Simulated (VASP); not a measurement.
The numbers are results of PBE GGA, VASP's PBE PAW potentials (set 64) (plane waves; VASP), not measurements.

The input files of a VASP run:

**INCAR**
```
SYSTEM = Ga36N35O
PREC = Normal; ENCUT = 400; LREAL = Auto
LASPH = T; ISYM = 0; NELECT = 290.0
EDIFF = 1E-5; NELM = 100; NELMIN = 4
ALGO = Fast; LMAXMIX = 4
ISMEAR = 0; SIGMA = 0.05
GGA = PE
IBRION = 2; NSW = 60; ISIF = 2
EDIFFG = -0.03
LWAVE = T; LCHARG = F
```

### KPOINTS
```
Automatic mesh
0
Gamma
 1 1 1
```

POSCAR:
```
Ga36N35O
1.0
  4.8683178927  -8.4321738171   0.0000000000
  4.8683178927   8.4321738171   0.0000000000
  0.0000000000   0.0000000000  10.5562839806
Ga N O
36 35 1
Cartesian
  1.6227710081  -0.9369072650   2.6390709951
  1.6227710081   0.9369072650   0.0000000000
  1.6227710081  -0.9369072650   7.9172129854
  1.6227710081   0.9369072650   5.2781419903
  3.2455420163   1.8738145300   2.6390709951
  3.2455468846   3.7476374921   0.0000000000
  3.2455420163   1.8738145300   7.9172129854
  3.2455468846   3.7476374921   5.2781419903
  4.8683178927   4.6845447571   2.6390709951
  4.8683178927   6.5583592871   0.0000000000
  4.8683178927   4.6845447571   7.9172129854
  4.8683178927   6.5583592871   5.2781419903
  3.2455468846  -3.7476374921   2.6390709951
  3.2455420163  -1.8738145300   0.0000000000
  3.2455468846  -3.7476374921   7.9172129854
  3.2141705758  -1.8507441024   5.3254552551
  4.8835459911  -0.9373035772   2.5981548384
  4.8683178927   0.9369156972   0.0000000000
  4.8683178927  -0.9369156972   7.9172129854
  4.8174731806   0.9088365584   5.2781103214
  6.4910937691   1.8738145300   2.6390709951
  6.4910889008   3.7476374921   0.0000000000
  6.4910937691   1.8738145300   7.9172129854
  6.4910889008   3.7476374921   5.2781419903
  4.8683178927  -6.5583592871   2.6390709951
  4.8683178927  -4.6845447571   0.0000000000
  4.8683178927  -6.5583592871   7.9172129854
  4.8683178927  -4.6845447571   5.2781419903
  6.4910889008  -3.7476374921   2.6390709951
  6.4910937691  -1.8738145300   0.0000000000
  6.4910889008  -3.7476374921   7.9172129854
  6.5294512458  -1.9024754888   5.2964254742
  8.1138647773  -0.9369072650   2.6390709951
  8.1138647773   0.9369072650   0.0000000000
  8.1138647773  -0.9369072650   7.9172129854
  8.1138647773   0.9369072650   5.2781419903
  1.5910149705  -0.9248745530   4.6161257530
  1.6227710081   0.9369072650   1.9898595303
  1.6227710081  -0.9369072650   9.9070725158
  1.6227710081   0.9369072650   7.2680015206
  3.2160448781   1.8906535811   4.6593748485
  3.2455468846   3.7476374921   1.9898595303
  3.2455420163   1.8738145300   9.9070725158
  3.2455468846   3.7476374921   7.2680015206
  4.8683178927   4.6845447571   4.6289305255
  4.8683178927   6.5583592871   1.9898595303
  4.8683178927   4.6845447571   9.9070725158
  4.8683178927   6.5583592871   7.2680015206
  3.2077833427  -3.7270039628   4.6376711286
  3.2241944423  -1.8702477205   2.0212433626
  3.2455468846  -3.7476374921   9.9070725158
  3.2205334672  -1.9068602192   7.2280670983
  4.8686586750   0.9125467148   1.9811294835
  4.8683178927  -0.9369156972   9.9070725158
  4.8481095051   0.9426748719   7.2814924516
  6.4640356583   1.8647246466   4.6518271054
  6.4910889008   3.7476374921   1.9898595303
  6.4910937691   1.8738145300   9.9070725158
  6.4910889008   3.7476374921   7.2680015206
  4.8683178927  -6.5583592871   4.6289305255
  4.8683178927  -4.6845447571   1.9898595303
  4.8683178927  -6.5583592871   9.9070725158
  4.8683178927  -4.6845447571   7.2680015206
  6.5345045598  -3.7207725864   4.6217522524
  6.4877541031  -1.9091284739   2.0383339864
  6.4910889008  -3.7476374921   9.9070725158
  6.5225479710  -1.8472447503   7.2592503612
  8.1427095608  -0.9175216974   4.5906217709
  8.1138647773   0.9369072650   1.9898595303
  8.1138647773  -0.9369072650   9.9070725158
  8.1138647773   0.9369072650   7.2680015206
  4.8826648255  -0.9537378839   4.6701633707
```

POTCAR, in this order: Ga N O (PBE.64 set). Program: vasp_gam.

What VASP printed:

### OSZICAR
```
...
RMM:   4    -0.427836005038E+03    0.70223E-03   -0.48212E-03   365   0.146E-01    0.551E-02
RMM:   5    -0.427836053656E+03   -0.48618E-04   -0.10938E-03   413   0.642E-02    0.326E-02
RMM:   6    -0.427836054819E+03   -0.11628E-05   -0.26436E-04   376   0.303E-02    0.171E-02
RMM:   7    -0.427836054995E+03   -0.17653E-06   -0.39681E-05   282   0.138E-02
   4 F= -.42783605E+03 E0= -.42783605E+03  d E =-.367872E-01
       N       E                     dE             d eps       ncg     rms          rms(c)
DAV:   1    -0.427836077395E+03   -0.22576E-04   -0.65158E-03   432   0.205E-01    0.174E-02
RMM:   2    -0.427836088940E+03   -0.11545E-04   -0.15991E-04   360   0.268E-02    0.732E-03
RMM:   3    -0.427836089689E+03   -0.74907E-06   -0.21966E-05   237   0.101E-02    0.520E-03
RMM:   4    -0.427836089373E+03    0.31616E-06   -0.51400E-06   219   0.470E-03
   5 F= -.42783609E+03 E0= -.42783609E+03  d E =-.368216E-01
       N       E                     dE             d eps       ncg     rms          rms(c)
DAV:   1    -0.427841835158E+03   -0.57455E-02   -0.18419E+00   364   0.340E+00    0.261E-01
RMM:   2    -0.427845046669E+03   -0.32115E-02   -0.38910E-02   364   0.406E-01    0.106E-01
RMM:   3    -0.427845198632E+03   -0.15196E-03   -0.45000E-03   392   0.143E-01    0.759E-02
RMM:   4    -0.427845077894E+03    0.12074E-03   -0.80876E-04   365   0.616E-02    0.240E-02
RMM:   5    -0.427845088784E+03   -0.10890E-04   -0.18681E-04   399   0.275E-02    0.129E-02
RMM:   6    -0.427845089798E+03   -0.10139E-05   -0.48316E-05   285   0.134E-02
   6 F= -.42784509E+03 E0= -.42784509E+03  d E =-.900043E-02
       N       E                     dE             d eps       ncg     rms          rms(c)
DAV:   1    -0.427845280853E+03   -0.19207E-03   -0.20891E-01   416   0.114E+00    0.882E-02
RMM:   2    -0.427845647044E+03   -0.36619E-03   -0.43895E-03   364   0.136E-01    0.361E-02
RMM:   3    -0.427845666416E+03   -0.19373E-04   -0.51417E-04   391   0.484E-02    0.255E-02
RMM:   4    -0.427845654033E+03    0.12384E-04   -0.91918E-05   353   0.208E-02    0.809E-03
RMM:   5    -0.427845655143E+03   -0.11100E-05   -0.18469E-05   226   0.925E-03
   7 F= -.42784566E+03 E0= -.42784566E+03  d E =-.956577E-02
       N       E                     dE             d eps       ncg     rms          rms(c)
DAV:   1    -0.427848131586E+03   -0.24776E-02   -0.74862E-01   364   0.220E+00    0.155E-01
RMM:   2    -0.427849254621E+03   -0.11230E-02   -0.14569E-02   364   0.261E-01    0.682E-02
RMM:   3    -0.427849327439E+03   -0.72818E-04   -0.19743E-03   399   0.943E-02    0.520E-02
RMM:   4    -0.427849270230E+03    0.57209E-04   -0.35273E-04   366   0.411E-02    0.163E-02
RMM:   5    -0.427849272583E+03   -0.23524E-05   -0.83207E-05   349   0.188E-02
   8 F= -.42784927E+03 E0= -.42784927E+03  d E =-.361744E-02
       N       E                     dE             d eps       ncg     rms          rms(c)
DAV:   1    -0.427849405837E+03   -0.13561E-03   -0.10273E-01   424   0.816E-01    0.587E-02
RMM:   2    -0.427849574468E+03   -0.16863E-03   -0.21170E-03   364   0.100E-01    0.275E-02
RMM:   3    -0.427849584729E+03   -0.10262E-04   -0.28772E-04   399   0.361E-02    0.210E-02
RMM:   4    -0.427849576073E+03    0.86566E-05   -0.57749E-05   328   0.165E-02
   9 F= -.42784958E+03 E0= -.42784958E+03  d E =-.392093E-02
       N       E                     dE             d eps       ncg     rms          rms(c)
DAV:   1    -0.427850677905E+03   -0.10932E-02   -0.49202E-01   376   0.181E+00    0.122E-01
RMM:   2    -0.427851362177E+03   -0.68427E-03   -0.85177E-03   364   0.204E-01    0.525E-02
RMM:   3    -0.427851445005E+03   -0.82828E-04   -0.14069E-03   401   0.764E-02    0.398E-02
RMM:   4    -0.427851411560E+03    0.33444E-04   -0.20824E-04   367   0.325E-02    0.122E-02
RMM:   5    -0.427851413243E+03   -0.16828E-05   -0.47973E-05   279   0.150E-02
  10 F= -.42785141E+03 E0= -.42785141E+03  d E =-.183717E-02
       N       E                     dE             d eps       ncg     rms          rms(c)
DAV:   1    -0.427851423349E+03   -0.11789E-04   -0.36870E-02   424   0.496E-01    0.345E-02
RMM:   2    -0.427851479586E+03   -0.56237E-04   -0.67834E-04   364   0.577E-02    0.152E-02
RMM:   3    -0.427851486521E+03   -0.69347E-05   -0.11268E-04   334   0.218E-02    0.117E-02
RMM:   4    -0.427851484033E+03    0.24876E-05   -0.18906E-05   220   0.968E-03
  11 F= -.42785148E+03 E0= -.42785148E+03  d E =-.190796E-02
       N       E                     dE             d eps       ncg     rms          rms(c)
DAV:   1    -0.427851871770E+03   -0.38525E-03   -0.31757E-01   376   0.145E+00    0.100E-01
RMM:   2    -0.427852304594E+03   -0.43282E-03   -0.55871E-03   364   0.165E-01    0.445E-02
RMM:   3    -0.427852357406E+03   -0.52812E-04   -0.94920E-04   404   0.620E-02    0.334E-02
RMM:   4    -0.427852332468E+03    0.24938E-04   -0.14421E-04   368   0.269E-02    0.105E-02
RMM:   5    -0.427852332803E+03   -0.33528E-06   -0.32325E-05   247   0.124E-02
  12 F= -.42785233E+03 E0= -.42785233E+03  d E =-.848770E-03
       N       E                     dE             d eps       ncg     rms          rms(c)
DAV:   1    -0.427852334593E+03   -0.21248E-05   -0.42379E-04   400   0.530E-02    0.391E-03
RMM:   2    -0.427852334923E+03   -0.33023E-06   -0.66391E-06   216   0.582E-03    0.188E-03
RMM:   3    -0.427852334857E+03    0.65960E-07   -0.60189E-07   140   0.206E-03    0.982E-04
RMM:   4    -0.427852334820E+03    0.37096E-07   -0.21954E-07    83   0.152E-03
  13 F= -.42785233E+03 E0= -.42785233E+03  d E =-.850787E-03
       N       E                     dE             d eps       ncg     rms          rms(c)
DAV:   1    -0.427852467268E+03   -0.13241E-03   -0.15395E-01   376   0.101E+00    0.727E-02
RMM:   2    -0.427852694764E+03   -0.22750E-03   -0.28278E-03   364   0.118E-01    0.317E-02
RMM:   3    -0.427852718942E+03   -0.24178E-04   -0.44444E-04   397   0.436E-02    0.232E-02
RMM:   4    -0.427852707622E+03    0.11320E-04   -0.67987E-05   360   0.186E-02    0.758E-03
RMM:   5    -0.427852707986E+03   -0.36418E-06   -0.15052E-05   220   0.878E-03
  14 F= -.42785271E+03 E0= -.42785271E+03  d E =-.373166E-03
       N       E                     dE             d eps       ncg     rms          rms(c)
DAV:   1    -0.427852716121E+03   -0.84984E-05   -0.27751E-03   424   0.136E-01    0.941E-03
RMM:   2    -0.427852719406E+03   -0.32859E-05   -0.45441E-05   265   0.147E-02    0.390E-03
RMM:   3    -0.427852719592E+03   -0.18540E-06   -0.57644E-06   201   0.555E-03    0.255E-03
RMM:   4    -0.427852719440E+03    0.15182E-06   -0.88709E-07   141   0.235E-03
  15 F= -.42785272E+03 E0= -.42785272E+03  d E =-.384620E-03
       N       E                     dE             d eps       ncg     rms          rms(c)
DAV:   1    -0.427852741194E+03   -0.21603E-04   -0.84414E-02   376   0.750E-01    0.538E-02
RMM:   2    -0.427852867233E+03   -0.12604E-03   -0.15982E-03   364   0.889E-02    0.239E-02
RMM:   3    -0.427852881257E+03   -0.14024E-04   -0.26119E-04   406   0.330E-02    0.184E-02
RMM:   4    -0.427852873849E+03    0.74075E-05   -0.39844E-05   277   0.142E-02
  16 F= -.42785287E+03 E0= -.42785287E+03  d E =-.154409E-03
       N       E                     dE             d eps       ncg     rms          rms(c)
DAV:   1    -0.427852881084E+03    0.17291E-06   -0.48528E-03   392   0.180E-01    0.124E-02
RMM:   2    -0.427852887989E+03   -0.69048E-05   -0.88040E-05   329   0.207E-02    0.543E-03
RMM:   3    -0.427852888254E+03   -0.26553E-06   -0.10487E-05   219   0.731E-03    0.361E-03
RMM:   4    -0.427852887969E+03    0.28501E-06   -0.19632E-06   203   0.307E-03
  17 F= -.42785289E+03 E0= -.42785289E+03  d E =-.168529E-03
```

**OUTCAR**
```
------------------------ aborting loop because EDIFF is reached ----------------------------------------
  FORCE on cell =-STRESS in cart. coord.  units (eV):
  Direction    XX          YY          ZZ          XY          YZ          ZX
  --------------------------------------------------------------------------------------
  Total       10.1785873     10.5760711      4.0121785     -0.0062600      0.0459204      0.0202420
  in kB       18.8164871     19.5512894      7.4170514     -0.0115725      0.0848901      0.0374201
  external PRESSURE =      15.2616093 kB  Pullay stress =       0.0000000 kB
  volume of cell :      866.68
      direct lattice vectors                 reciprocal lattice vectors
     4.868317893 -8.432173817  0.000000000     0.102704879 -0.059296690  0.000000000
     4.868317893  8.432173817  0.000000000     0.102704879  0.059296690  0.000000000
     0.000000000  0.000000000 10.556283981     0.000000000  0.000000000  0.094730305
  FREE ENERGIE OF THE ION-ELECTRON SYSTEM (eV)
  ---------------------------------------------------
  free  energy   TOTEN  =      -427.8528879691 eV

  energy  without entropy=     -427.8528879691  energy(sigma->0) =     -427.85288797

 reached required accuracy - stopping structural energy minimisation
```
(Selected blocks of OUTCAR.)

**CONTCAR**
```
Ga36N35O
   1.00000000000000
     4.8683178927000004   -8.4321738171000007    0.0000000000000000
     4.8683178927000004    8.4321738171000007    0.0000000000000000
     0.0000000000000000    0.0000000000000000   10.5562839805999999
  Ga              N               O
    36    35     1
Direct
     0.2211848225979713    0.1106624278765090    0.2497126641362105
     0.1108318209685393    0.2219969465768895    0.9999488459873375
     0.2214915020664038    0.1108480340775642    0.7506555665829726
     0.1100641372375519    0.2216423340512608    0.5011325251756342
     0.2212878319020435    0.4434259877496652    0.2496867349410569
     0.1112484291974753    0.5557352369417330    0.0001690825891063
     0.2215092893333314    0.4437899067611801    0.7507479344831476
     0.1109649917745291    0.5554994614476140    0.5003319986555396
     0.2221696949269348    0.7775997491992619    0.2503565427273761
     0.1112253028100184    0.8887380270103680    0.0000981115671174
     0.2221079861457170    0.7776201247133060    0.7504965944328850
     0.1109443063655027    0.8887712786943242    0.5003953344584321
     0.5559991753650750    0.1104998001672697    0.2497380760431883
     0.4441199166464350    0.2215248278756827    0.9996644525404469
     0.5556920680265555    0.1107366835268440    0.7507222050636223
     0.4405519900061782    0.2149016950282432    0.5022165228781760
     0.5556054636004367    0.4440739740481480    0.2427964821952312
     0.4441149777716366    0.5555860743048513    0.9996040410836001
     0.5554803351612614    0.4443106545309148    0.7511333209352590
     0.4406509261091824    0.5588471101647619    0.5021558525960325
     0.5559167926087116    0.7781301219772780    0.2496543782684759
     0.4441671670303670    0.8886498663272379    0.0001836678198045
     0.5557014164406539    0.7781326513738327    0.7507319282028312
     0.4442858370423281    0.8887410549326009    0.5002889301984765
     0.8885917045372650    0.1109008869278810    0.2502765563070053
     0.7778042334929247    0.2220970505389626    0.0000419754178202
     0.8885376716238438    0.1109810482921433    0.7506856439921212
     0.7778367220240441    0.2218081412823731    0.5010286003216389
     0.8893018105409176    0.4438809056352154    0.2497216074085807
     0.7784135699390402    0.5558293549597288    0.9996239950147152
     0.8890301514078022    0.4440523173565958    0.7506966391239294
     0.7846103729912144    0.5588974425507720    0.5021971123038833
     0.8891643471961550    0.7785978148313162    0.2497186727763812
     0.7777759380104933    0.8889274325964382    0.0000016735957649
     0.8889845024331129    0.7783070375834478    0.7506589286547402
     0.7777894232316966    0.8892705461403995    0.5009991828644870
     0.2223903906237500    0.1119908332137698    0.4381764701007502
     0.1106760914670990    0.2218186716991688    0.1883735832200731
     0.2222202621992231    0.1110207365016476    0.9386109921635470
     0.1107894527996385    0.2219905267873942    0.6889310623547530
     0.2224054712736505    0.4435900122518837    0.4381836400843543
     0.1113179401427825    0.5554816696507422    0.1886822155917991
     0.2221516904255213    0.4443371885089936    0.9386800151054078
     0.1110261568660280    0.5553514190445977    0.6884051911399570
     0.2220387897709740    0.7776831331073648    0.4386628410420990
     0.1111247912037135    0.8887101207445324    0.1885926446012900
     0.2221839714862720    0.7777142537694176    0.9385485698728727
     0.1110088358976481    0.8888302472298230    0.6884376358146146
     0.5559050925720886    0.1119603418344337    0.4381944927038962
     0.4442269012866114    0.2217540473651634    0.1893807402094420
     0.5554088884272833    0.1109285478797912    0.9387019851749260
     0.4446832483590309    0.2229636575640692    0.6882347675849193
     0.4442885302053899    0.5550876945490032    0.1893836566719186
     0.5556177476219395    0.4442788980197886    0.9390857949391679
     0.4447057138800787    0.5548836181955245    0.6882854283014974
     0.5558816462284693    0.7769806306721672    0.4381315806567110
     0.4443056207634792    0.8885216147546987    0.1886977696725889
     0.5553821692500996    0.7775401738555441    0.9387129909788142
     0.4443573411169323    0.8887479076848123    0.6883893711597783
     0.8885530103783245    0.1109275798475131    0.4385791145655699
     0.7777056100061375    0.2221191196113292    0.1884558957788274
     0.8887245242153834    0.1109801113069067    0.9386226715732560
     0.7775456734118832    0.2222077341215316    0.6888691604809364
     0.8876671593654895    0.4437632073071216    0.4381802099100743
     0.7779573410558720    0.5555503502080803    0.1893496208172100
     0.8889254148115100    0.4444766622024002    0.9386742930810640
     0.7768246252551361    0.5550955696767538    0.6882497472340805
     0.8876316405659032    0.7771619597202852    0.4381690641042173
     0.7776744896921858    0.8887845901726031    0.1884119257973575
     0.8889432936009244    0.7777120954595451    0.9386215967057493
     0.7775387327027878    0.8887638293252225    0.6888850558285039
     0.5553951125074129    0.4441212381037493    0.4371798236348958
```

At this cut-off the stress carries a Pulay error, which pulls relaxed volumes low. The cell is charged, with a uniform compensating background. The supercell is sampled at Γ alone, which is coarse: total energies, pressure and levels can be off, energies of defects by several tenths of an eV.

The cell is a supercell with a defect, built from GaN (wurtzite): O_N, charge -1. Oxygen on a nitrogen site is a shallow donor in GaN, so the two electrons beyond the filled valence bands sit at the conduction-band edge here, not in a deep level of the defect, and the energy and pressure include this band filling. The run is not spin-polarised, so no state with unpaired spins was tried.
